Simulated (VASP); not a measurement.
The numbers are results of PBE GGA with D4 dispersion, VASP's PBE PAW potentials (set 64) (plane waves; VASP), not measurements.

VASP ran on this input.

**KPOINTS**
```
k-points along high-symmetry lines
15
Line-mode
Reciprocal
  0.000000   0.000000   0.000000 ! GAMMA
  0.000000   0.500000   0.000000 ! X

  0.000000   0.500000   0.000000 ! X
  0.500000   0.500000   0.000000 ! M

  0.500000   0.500000   0.000000 ! M
  0.000000   0.000000   0.000000 ! GAMMA

  0.000000   0.000000   0.000000 ! GAMMA
  0.500000   0.500000   0.500000 ! R

  0.500000   0.500000   0.500000 ! R
  0.000000   0.500000   0.000000 ! X

  0.500000   0.500000   0.500000 ! R
  0.500000   0.500000   0.000000 ! M
```

### POSCAR
```
Cu3Au
1
    3.7340594631     0.0000000000     0.0000000000
   -0.0000000000     3.7340594631     0.0000000000
    0.0000000000    -0.0000000000     3.7340594631
Cu Au
3 1
Direct
  0.0000000000   0.5000000000   0.5000000000
  0.5000000000   0.0000000000   0.5000000000
  0.5000000000   0.5000000000   0.0000000000
  0.0000000000   0.0000000000   0.0000000000
```

**INCAR**
```
SYSTEM = Cu3Au
PREC = Accurate
ENCUT = 520
EDIFF = 1E-7
NELM = 100
ALGO = Normal
LREAL = .FALSE.
LASPH = .TRUE.
ISMEAR = 0
SIGMA = 0.05
GGA = PE
IVDW = 13
LMAXMIX = 6
LWAVE = .FALSE.
LCHARG = .FALSE.
LORBIT = 11
ICHARG = 11
```

POTCAR, in this order: Cu Au (PBE.64 set). Program: vasp_std. Read from the step before: CHGCAR.

What VASP printed:

File OUTCAR:
```
 ion  position               nearest neighbor table
   1  0.000  0.500  0.500-   2 2.64   3 2.64   4 2.64   3 2.64   4 2.64   2 2.64   4 2.64   4 2.64
                             2 2.64   3 2.64   3 2.64   2 2.64
   2  0.500  0.000  0.500-   1 2.64   3 2.64   4 2.64   3 2.64   4 2.64   1 2.64   3 2.64   3 2.64
                             1 2.64   4 2.64   4 2.64   1 2.64
   3  0.500  0.500  0.000-   1 2.64   2 2.64   4 2.64   1 2.64   2 2.64   2 2.64   4 2.64   2 2.64
                             1 2.64   4 2.64   1 2.64   4 2.64
   4  0.000  0.000  0.000-   1 2.64   2 2.64   3 2.64   1 2.64   2 2.64   1 2.64   3 2.64   1 2.64
                             2 2.64   3 2.64   2 2.64   3 2.64
  LATTYP: Found a simple cubic cell.
 ALAT       =     3.7340594631
 Subroutine PRICEL returns:
 Original cell was already a primitive cell.
 Subroutine GETGRP returns: Found 48 space group operations
The static configuration has the point symmetry O_h .
The dynamic configuration has the point symmetry O_h .
 Subroutine INISYM returns: Found 48 space group operations
   k-points           NKPTS =     90   k-points in BZ     NKDIM =     90   number of bands    NBANDS=     26
   number of dos      NEDOS =    301   number of ions     NIONS =      4
   total plane-waves  NPLWV =  21952
   dimension x,y,z NGX =    28 NGY =   28 NGZ =   28
   dimension x,y,z NGXF=    56 NGYF=   56 NGZF=   56
   ions per type =               3   1
   PREC   = accura    normal or accurate (medium, high low for compatibility)
   ISTART =      0    job   : 0-new  1-cont  2-samecut
   ICHARG =     11    charge: 1-file 2-atom 10-const
   ISPIN  =      1    spin polarized calculation?
   LNONCOLLINEAR =      F non collinear calculations
   LSORBIT =      F    spin-orbit coupling
   INIWAV =      1    electr: 0-lowe 1-rand  2-diag
   ENCUT  =  520.0 eV  38.22 Ry    6.18 a.u.   6.94  6.94  6.94*2*pi/ulx,y,z
   NELM   =    100;   NELMIN=  2; NELMDL= -5     # of ELM steps
   EDIFF  = 0.1E-06   stopping-criterion for ELM
   LREAL  =      F    real-space projection
   NLSPLINE    = F    spline interpolate recip. space projectors
   LMAXMIX     =    6 max onsite mixed and CHGCAR
   VOSKOWN=      0    Vosko Wilk Nusair interpolation
   EDIFFG = 0.1E-05   stopping-criterion for IOM
   NSW    =      0    number of steps for IOM
   NBLOCK =      1;   KBLOCK =      1    inner block; outer block
   IBRION =     -1    ionic relax: 0-MD 1-quasi-New 2-CG
   NFREE  =      0    steps in history (QN), initial steepest desc. (CG)
   ISIF   =      2    stress and relaxation
   ISYM   =      2    0-nonsym 1-usesym 2-fastsym
   TEIN   =    0.0    initial temperature
   TEBEG  =    0.0;   TEEND  =   0.0 temperature during run
   SMASS  =  -3.00    Nose mass-parameter (am)
   PSTRESS=    0.0 pullay stress
   NELECT =      44.0000    total number of electrons
   EFERMI =   0.00;   METHOD = LEGACY
   ISMEAR =     0;   SIGMA  =   0.05  broadening in eV -4-tet -1-fermi 0-gaus
   IALGO  =     38    algorithm
   LDIAG  =      T    sub-space diagonalisation (order eigenvalues)
   IMIX   =      4    mixing-type and parameters
     AMIX     =   0.40;   BMIX     =  1.00
     AMIX_MAG =   1.60;   BMIX_MAG =  1.00
     AMIN     =   0.10
   GGA     = PE    functional components
   VOSKOWN =     0    Vosko Wilk Nusair interpolation
   LHFCALC =     F    Hartree Fock is set to
   LHFONE  =     F    Hartree Fock one center treatment
   AEXX    =    0.0000 exact exchange contribution
   IVDW    =    13    specifies the selected vdW correction
   LEPSILON=     F    determine dielectric tensor
   LRPA    =     F    only Hartree local field effects (RPA)
  energy-cutoff  :      520.00
  volume of cell :       52.06
      direct lattice vectors                 reciprocal lattice vectors
     3.734059463  0.000000000  0.000000000     0.267805055  0.000000000  0.000000000
     0.000000000  3.734059463  0.000000000     0.000000000  0.267805055  0.000000000
     0.000000000  0.000000000  3.734059463     0.000000000  0.000000000  0.267805055
 k-point     1 :   0.0000 0.0000 0.0000  plane waves:    1365
 k-point     2 :   0.0000 0.0357 0.0000  plane waves:    1361
 k-point     3 :   0.0000 0.0714 0.0000  plane waves:    1370
 k-point     4 :   0.0000 0.1071 0.0000  plane waves:    1370
...
```

OSZICAR:
```
       N       E                     dE             d eps       ncg     rms          rms(c)
DAV:   1     0.353655960761E+03    0.35366E+03   -0.21150E+04  4872   0.281E+03
DAV:   2     0.208141068765E+02   -0.33284E+03   -0.32347E+03  4698   0.448E+02
DAV:   3    -0.117435831754E+02   -0.32558E+02   -0.31091E+02  5614   0.177E+02
DAV:   4    -0.126682685363E+02   -0.92469E+00   -0.92123E+00  5962   0.324E+01
DAV:   5    -0.126853931942E+02   -0.17125E-01   -0.17120E-01  6592   0.335E+00
DAV:   6    -0.126858388525E+02   -0.44566E-03   -0.44564E-03  6744   0.496E-01
DAV:   7    -0.126858456068E+02   -0.67544E-05   -0.67546E-05  6672   0.629E-02
DAV:   8    -0.126858458761E+02   -0.26925E-06   -0.26864E-06  4746   0.861E-03
DAV:   9    -0.126858458788E+02   -0.27367E-08   -0.26651E-08  3018   0.168E-03
   1 F= -.14991980E+02 E0= -.14989786E+02  d E =-.438738E-02
```

OUTCAR:
```
 val. band max:        8.0096540315   @ k =   0.5000   0.5000   0.0714

 cond. band min:       8.0112705019   @ k =   0.5000   0.5000   0.0357



 k-point     1 :       0.0000    0.0000    0.0000
  band No.  band energies     occupation
      1      -1.3104      2.00000
      2       1.9405      2.00000
      3       1.9405      2.00000
      4       2.7774      2.00000
      5       2.7774      2.00000
      6       2.7774      2.00000
      7       3.8078      2.00000
      8       5.2709      2.00000
      9       5.2709      2.00000
     10       5.2709      2.00000
     11       6.1388      2.00000
     12       6.1388      2.00000
     13       6.7358      2.00000
     14       6.7747      2.00000
     15       6.7747      2.00000
     16       6.8850      2.00000
     17       6.8850      2.00000
     18       6.8850      2.00000
     19       7.0281      2.00000
     20       7.0281      2.00000
     21       7.0281      2.00000
     22       9.6793      0.00000
     23       9.6793      0.00000
     24       9.6793      0.00000
     25      14.4783      0.00000
     26      16.0590      0.00000

 k-point     2 :       0.0000    0.0357    0.0000
  band No.  band energies     occupation
      1      -1.2948      2.00000
      2       1.9464      2.00000
      3       1.9483      2.00000
      4       2.7807      2.00000
      5       2.7813      2.00000
      6       2.7813      2.00000
      7       3.8117      2.00000
      8       5.2666      2.00000
      9       5.2740      2.00000
     10       5.2740      2.00000
     11       6.1335      2.00000
     12       6.1407      2.00000
     13       6.7318      2.00000
     14       6.7679      2.00000
     15       6.7705      2.00000
     16       6.8676      2.00000
     17       6.8676      2.00000
     18       6.8850      2.00000
     19       7.0009      2.00000
     20       7.0009      2.00000
     21       7.0281      2.00000
     22       9.5785      0.00000
     23       9.7314      0.00000
...
```

The density is held fixed in this step, so its total energy and stress have no physical meaning. Unless said otherwise, spin-orbit coupling is left out, though it shifts the bands of the heavy elements here.

The compound is Cu3Au in the L1_2 structure. It was relaxed first.
